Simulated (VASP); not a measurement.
Wanted: the native input for a VASP 6.6.1 run.

| Quantity | Value |
| --- | --- |
| Task | single point |
| Functional | PBE |
| Dispersion | D3(BJ) |
| Potentials or basis | VASP PAW PBE potentials, release 64 (Nb_sv, S, Se) |
| Cutoff | 520 eV |
| k mesh | 15 × 15 × 1 |
| Occupations | gaussian, width 0.1 eV |
| Spin | no spin polarisation |
| Dipole correction | yes |
| Further INCAR settings | ALGO = Fast; EDIFF = 1e-06; NBANDS = 20 |

The structure of NbSeS lies in POSCAR:

```
NbSeS
1.0
    3.3726770339      0.0000000000      0.0000000000
   -1.6863385169      2.9208239901      0.0000000000
    0.0000000000      0.0000000000     32.0000000000
Nb S Se
1 1 1
Direct
    0.0000000000      0.0000000000      0.5023334765
    0.3333333333      0.6666666667      0.5496374218
    0.3333333333      0.6666666667      0.4480291017
```

The cell was built by a generator and needn't be a form met in nature.

One way to write it, as run:

INCAR

```
ALGO = Fast
DIPOL = 0.5 0.5 0.500
EDIFF = 1E-6
ENCUT = 520
GGA = PE
IDIPOL = 3
ISIF = 2
ISMEAR = 0
IVDW = 12
LASPH = True
LCHARG = False
LDIPOL = True
LREAL = False
LWAVE = False
NBANDS = 20
NELM = 100
PREC = Accurate
SIGMA = 0.1
```

KPOINTS

```
k-points
0
Gamma
  15 15 1
```

Potentials or basis: VASP PAW PBE potentials, release 64 (Nb_sv, S, Se).

Launch:

```bash
$ cat potpaw_PBE.64/Nb_sv/POTCAR potpaw_PBE.64/S/POTCAR potpaw_PBE.64/Se/POTCAR > POTCAR
$ mpirun -np 1 vasp_std > vasp.out
```

It gave:

The largest force is 0.079 eV/Å, the band gap on the k mesh is none (metal or under the smearing width) and the dispersion energy per atom is -0.321 eV.

It took 4.5 min on 1 thread of AMD EPYC 9R45 96-Core Processor (Zen 5) (shared host), peak memory 0.51 GiB.
